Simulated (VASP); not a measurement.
# Ba4Er (Pm-3m) in VASP: a series of runs

The runs below take Ba4Er through single point, relaxation of cell and atoms, with PBE.

Everything below comes from runs of VASP 6.6.1. Logs are shortened: lines on timing, memory, paths and dates and some standing lists are left out, and cuts for length are marked.

### Step 1. The cell of the first run

Symmetry: Pm-3m, No. 221, cubic system. Conventional cell: a = 6.444 Å, b = 6.444 Å, c = 6.444 Å, α = 90.00°, β = 90.00°, γ = 90.00°. Within 4.2 Å of Ba (site symmetry m-3m) lie 6 Ba at 3.22 Å. Within 4.2 Å of Ba (site symmetry 4/mmm) lie 2 Ba at 3.22 Å.

The cell was built from a structure type or drawn by symmetry, and may not be a known phase.

### Step 2. Single point, PBE

INCAR reads:

```
  PREC = Accurate
  ENCUT = 500
  EDIFF = 1E-6
  ISMEAR = 0
  SIGMA = 0.2
  LREAL = False
  LASPH = True
  NELM = 200
  ALGO = Normal
  ISIF = 2
  LWAVE = False
  LCHARG = True
  GGA = PE
  LELF = True
  LVHAR = True
  NBANDS = 32
  GGA_COMPAT = False
  LMAXMIX = 6
```

KPOINTS reads:

```
Automatic mesh
0
Gamma
  3 3 3
```

POSCAR reads:

```
Ba4Er
1.0
    6.4439513277      0.0000000000      0.0000000000
    0.0000000000      6.4439513277      0.0000000000
    0.0000000000      0.0000000000      6.4439513277
Ba Er
4 1
Direct
    0.5000000000      0.5000000000      0.5000000000
    0.0000000000      0.5000000000      0.5000000000
    0.5000000000      0.0000000000      0.5000000000
    0.5000000000      0.5000000000      0.0000000000
    0.0000000000      0.0000000000      0.0000000000
```

Potentials or basis: VASP PAW PBE potentials, release 64 (Ba_sv, Er_3), 4f in core.

Command:

```console
$ cat potpaw_PBE.64/Ba_sv/POTCAR potpaw_PBE.64/Er_3/POTCAR > POTCAR
$ mpirun -np 1 vasp_std > vasp.out
```

OUTCAR:

```text
PREC = Accurate
   ENCUT = 500
   EDIFF = 1E-6
   ISMEAR = 0
   LREAL = False
   LASPH = True
   NELM = 200
   ISIF = 2
   GGA = PE

 ion  position               nearest neighbor table
   1  0.500  0.500  0.500-   2 3.22   3 3.22   4 3.22   4 3.22   3 3.22   2 3.22
   2  0.000  0.500  0.500-   1 3.22   1 3.22   4 4.56   4 4.56   3 4.56   3 4.56   3 4.56   4 4.56
                             4 4.56   3 4.56
   3  0.500  0.000  0.500-   1 3.22   1 3.22   4 4.56   4 4.56   2 4.56   2 4.56   4 4.56   4 4.56
                             2 4.56   2 4.56
   4  0.500  0.500  0.000-   1 3.22   1 3.22   3 4.56   2 4.56   2 4.56   3 4.56   3 4.56   3 4.56
                             2 4.56   2 4.56
   5  0.000  0.000  0.000-

  LATTYP: Found a simple cubic cell.
 ALAT       =     6.4439513277

  Lattice vectors:

 A1 = (   6.4439513277,   0.0000000000,   0.0000000000)
 A2 = (   0.0000000000,   6.4439513277,   0.0000000000)
 A3 = (   0.0000000000,   0.0000000000,   6.4439513277)

Analysis of symmetry for initial positions (statically):
=====================================================================
 Subroutine PRICEL returns:
 Original cell was already a primitive cell.

 Routine SETGRP: Setting up the symmetry group for a
 simple cubic supercell.

 Subroutine GETGRP returns: Found 48 space group operations
 (whereof 48 operations were pure point group operations)
 out of a pool of 48 trial point group operations.

The static configuration has the point symmetry O_h .

Analysis of symmetry for dynamics (positions and initial velocities):
=====================================================================
 Subroutine PRICEL returns:
 Original cell was already a primitive cell.

 Routine SETGRP: Setting up the symmetry group for a
 simple cubic supercell.

 Subroutine GETGRP returns: Found 48 space group operations
 (whereof 48 operations were pure point group operations)
 out of a pool of 48 trial point group operations.

The dynamic configuration has the point symmetry O_h .

 Subroutine INISYM returns: Found 48 space group operations
 (whereof 48 operations are pure point group operations),
 and found     1 'primitive' translations

----------------------------------------------------------------------------------------

                                     Primitive cell

  volume of cell :     267.5819

  direct lattice vectors                    reciprocal lattice vectors
     6.443951328  0.000000000  0.000000000     0.155184288  0.000000000  0.000000000
     0.000000000  6.443951328  0.000000000     0.000000000  0.155184288  0.000000000
     0.000000000  0.000000000  6.443951328     0.000000000  0.000000000  0.155184288

  length of vectors
     6.443951328  6.443951328  6.443951328     0.155184288  0.155184288  0.155184288

  position of ions in fractional coordinates (direct lattice)
     0.500000000  0.500000000  0.500000000
     0.000000000  0.500000000  0.500000000
     0.500000000  0.000000000  0.500000000
     0.500000000  0.500000000  0.000000000
     0.000000000  0.000000000  0.000000000

  ion indices of the primitive-cell ions
   primitive index   ion index
                 1           1
                 2           2
                 3           3
                 4           4
                 5           5

----------------------------------------------------------------------------------------

 KPOINTS: Automatic mesh

Automatic generation of k-mesh.
 Grid dimensions read from file:
 generate k-points for:    3    3    3

 Generating k-lattice:

  Cartesian coordinates                     Fractional coordinates (reciprocal lattice)
     0.051728096  0.000000000  0.000000000     0.333333333  0.000000000  0.000000000
     0.000000000  0.051728096  0.000000000     0.000000000  0.333333333  0.000000000
     0.000000000  0.000000000  0.051728096     0.000000000  0.000000000  0.333333333

  Length of vectors
     0.051728096  0.051728096  0.051728096

  Shift w.r.t. Gamma in fractional coordinates (k-lattice)
     0.000000000  0.000000000  0.000000000

 Subroutine IBZKPT returns following result:
 ===========================================

 Found      4 irreducible k-points:

 Following reciprocal coordinates:
            Coordinates               Weight
  0.000000  0.000000  0.000000      1.000000
  0.333333  0.000000  0.000000      6.000000
  0.333333  0.333333  0.000000     12.000000
  0.333333  0.333333  0.333333      8.000000
   k-points           NKPTS =      4   k-points in BZ     NKDIM =      4   number of bands    NBANDS=     32
   number of dos      NEDOS =    301   number of ions     NIONS =      5
   total plane-waves  NPLWV = 110592
   dimension x,y,z NGX =    48 NGY =   48 NGZ =   48
   dimension x,y,z NGXF=    96 NGYF=   96 NGZF=   96
   ions per type =               4   1
   NGX,Y,Z   is equivalent  to a cutoff of  12.38, 12.38, 12.38 a.u.
   NGXF,Y,Z  is equivalent  to a cutoff of  24.77, 24.77, 24.77 a.u.
 SYSTEM =  unknown system
   PREC   = accura    normal or accurate (medium, high low for compatibility)
   ISTART =      0    job   : 0-new  1-cont  2-samecut
   ICHARG =      2    charge: 1-file 2-atom 10-const
   ISPIN  =      1    spin polarized calculation?
   LNONCOLLINEAR =      F non collinear calculations
   LSORBIT =      F    spin-orbit coupling
   LASPH  =      T    aspherical Exc in radial PAW
   ENCUT  =  500.0 eV  36.75 Ry    6.06 a.u.  11.75 11.75 11.75*2*pi/ulx,y,z
   NELM   =    200;   NELMIN=  2; NELMDL= -5     # of ELM steps
   EDIFF  = 0.1E-05   stopping-criterion for ELM
   LREAL  =      F    real-space projection
   EDIFFG = 0.1E-04   stopping-criterion for IOM
   NSW    =      0    number of steps for IOM
   IBRION =     -1    ionic relax: 0-MD 1-quasi-New 2-CG
   NFREE  =      0    steps in history (QN), initial steepest desc. (CG)
   ISIF   =      2    stress and relaxation
   ISYM   =      2    0-nonsym 1-usesym 2-fastsym
   POTIM  = 0.5000    time-step for ionic-motion
   TEBEG  =    0.0;   TEEND  =   0.0 temperature during run
   PSTRESS=    0.0 pullay stress
   NELECT =      49.0000    total number of electrons
   NUPDOWN=      -1.0000    fix difference up-down
   EMIN   =  10.00;   EMAX   =-10.00  energy-range for DOS
   EFERMI =   0.00;   METHOD = LEGACY
   ISMEAR =     0;   SIGMA  =   0.20  broadening in eV -4-tet -1-fermi 0-gaus
   EFERMI_NEDOS =   21; number of points for ismear=-14 and -15
   IALGO  =     38    algorithm
   IMIX   =      4    mixing-type and parameters
     AMIX     =   0.40;   BMIX     =  1.00
     AMIX_MAG =   1.60;   BMIX_MAG =  1.00
  volume/ion in A,a.u.               =      53.52       361.15
  Fermi-wavevector in a.u.,A,eV,Ry     =   0.929654  1.756791 11.758921  0.864256
  Thomas-Fermi vector in A             =   2.055959
   LORBIT       =      0    0 simple, 1 ext, 2 COOP (PROOUT), +10 PAW based schemes
   GGA     = PE    functional components
   LHFCALC =     F    Hartree Fock is set to
   AEXX    =    0.0000 exact exchange contribution
   IVDW    =     0    specifies the selected vdW correction
   LEPSILON=     F    determine dielectric tensor
   LRPA    =     F    only Hartree local field effects (RPA)
 non-spin polarized calculation
 Gauss-broadening in eV      SIGMA  =   0.20
  energy-cutoff  :      500.00
  volume of cell :      267.58
 maximum number of plane-waves:      6859
 NGX is ok and might be reduce to    48
   NGX = 23   NGY = 23   NGZ = 23

 number of electron      48.9999998 magnetization

 Free energy of the ion-electron system (eV)
  ---------------------------------------------------
  ext. energy  EPLUGINS =         0.00000000
  ---------------------------------------------------
  free energy    TOTEN  =        -8.25274510 eV

  energy without entropy =       -8.10584285  energy(sigma->0) =       -8.17929397

 E-fermi :   1.6583     XC(G=0):  -7.8226

 val. band max:        1.6221814574   @ k =   0.3333   0.0000   0.0000
 cond. band min:       1.6801360553   @ k =   0.3333   0.3333   0.3333
 fundamental gap:      0.0579545979
 Fermi energy:         1.6583399684

 k-point     1 :       0.0000    0.0000    0.0000
  band No.  band energies     occupation
      1     -27.2550      2.00000
      2     -26.7807      2.00000
      3     -26.7807      2.00000
      4     -26.4317      2.00000
      5     -25.0712      2.00000
      6     -25.0712      2.00000
[... 24 lines left out ...]
     31       2.5967      0.00000
     32       3.3332      0.00000

 k-point     2 :       0.3333    0.0000    0.0000
  band No.  band energies     occupation
      1     -27.2030      2.00000
      2     -26.7921      2.00000
      3     -26.7807      2.00000
      4     -26.4873      2.00000
      5     -25.0712      2.00000
      6     -25.0712      2.00000
[... 24 lines left out ...]
     31       2.6917      0.00000
     32       3.2391      0.00000

 k-point     3 :       0.3333    0.3333    0.0000
  band No.  band energies     occupation
      1     -27.1420      2.00000
      2     -26.7934      2.00000
      3     -26.7892      2.00000
      4     -26.5533      2.00000
      5     -25.0712      2.00000
      6     -25.0712      2.00000
[... 24 lines left out ...]
     31       2.8521      0.00000
     32       2.8991      0.00000

 k-point     4 :       0.3333    0.3333    0.3333
  band No.  band energies     occupation
      1     -27.0646      2.00000
      2     -26.7934      2.00000
      3     -26.7934      2.00000
      4     -26.6414      2.00000
      5     -25.0712      2.00000
      6     -25.0712      2.00000
[... 24 lines left out ...]
     31       3.0481      0.00000
     32       3.5977      0.00000

------------------------ aborting loop because EDIFF is reached ----------------------------------------

  FORCE on cell =-STRESS in cart. coord.  units (eV):
  Direction    XX          YY          ZZ          XY          YZ          ZX
  --------------------------------------------------------------------------------------
  -------------------------------------------------------------------------------------
  Total        0.9718722      0.9718722      0.9718722     -0.0000000     -0.0000000      0.0000000
  in kB        5.8191960      5.8191960      5.8191960     -0.0000000     -0.0000000      0.0000000
  external PRESSURE =       5.8191960 kB  Pullay stress =       0.0000000 kB

 VOLUME and BASIS-vectors are now :
 -----------------------------------------------------------------------------
  energy-cutoff  :      500.00
  volume of cell :      267.58
      direct lattice vectors                 reciprocal lattice vectors
     6.443951328  0.000000000  0.000000000     0.155184288  0.000000000  0.000000000
     0.000000000  6.443951328  0.000000000     0.000000000  0.155184288  0.000000000
     0.000000000  0.000000000  6.443951328     0.000000000  0.000000000  0.155184288

 POSITION                                       TOTAL-FORCE (eV/Angst)
 -----------------------------------------------------------------------------------
      3.22198      3.22198      3.22198         0.000000      0.000000      0.000000
      0.00000      3.22198      3.22198         0.000000      0.000000      0.000000
      3.22198      0.00000      3.22198         0.000000      0.000000      0.000000
      3.22198      3.22198      0.00000         0.000000      0.000000      0.000000
      0.00000      0.00000      0.00000         0.000000      0.000000      0.000000
 -----------------------------------------------------------------------------------
    total drift:                                0.000000     -0.000000     -0.000000

  FREE ENERGIE OF THE ION-ELECTRON SYSTEM (eV)
  ---------------------------------------------------
  free  energy   TOTEN  =        -8.2527450957 eV

  energy  without entropy=       -8.1058428511  energy(sigma->0) =       -8.17929397
```

Run time: 26 s. Hardware: 1 thread of AMD EPYC 9R45 (Zen 5), shared host; peak memory 0.29 GiB.

What came out:

```yaml
Free_energy: -8.2527 eV
Pressure: 0.6 GPa
Band_gap_on_the_k_mesh: zero (an odd number of electrons rules out a gap without spin polarisation)
```

Caveat: spin-orbit coupling is left out, which moves the levels of the heavy elements; the 4f electrons are frozen in the core, so they carry no moment and show no levels. Spin polarisation is off, so any magnetic state and its effect on volume and gap are missing.

(Continued in part 2 of 2.)
